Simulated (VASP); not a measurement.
Input:

```xyz
2
Lattice="3.7022 -2.1056 -0.0544 3.7022 2.1056 -0.0544 2.5556 0.0000 3.4076" Properties=species:S:1:pos:R:3 pbc="T T T"
Sb     2.4044     0.0000     0.7963
Sb     7.5557     0.0000     2.5024
```

These are LDA (Ceperley-Alder, Perdew-Zunger), VASP's LDA PAW potentials (set 64) (plane waves; VASP) values and carry that method's errors. Numerical set-up: 500 eV cut-off, 11×11×11 Γ-centred mesh, first-order Methfessel-Paxton smearing of 0.10 eV, potentials Sb.

Energy and stress use the plane-wave basis of the starting cell.

Problem. The ions, cell shape and volume at an external pressure of 10.0 GPa are relaxed. What does this cell relax into?

Solution. 
```xyz
2
Lattice="3.5964 -2.0662 -0.0655 3.5964 2.0662 -0.0655 2.4713 0.0000 3.3318" Properties=species:S:1:pos:R:3 pbc="T T T"
Sb     2.4070     0.0000     0.7972
Sb     7.2572     0.0000     2.4035
```
The run keeps space group R-3m (166), but the A7 distortion has almost vanished: the atoms lie nearly on a simple cubic lattice.

Problem. How do energy and volume change from the first to the last step?

Solution. The energy (σ→0) changes by +79.4 meV/atom and the volume by -6.6 %, in 13 ionic steps.

The compound is Sb in the a7 structure. The starting cell is already compressed, at a pressure of about 5 GPa, and this run relaxes it under an external pressure of 10 GPa, so the changes aren't those from zero pressure. Symmetry was kept, so distortions that lower it aren't found.
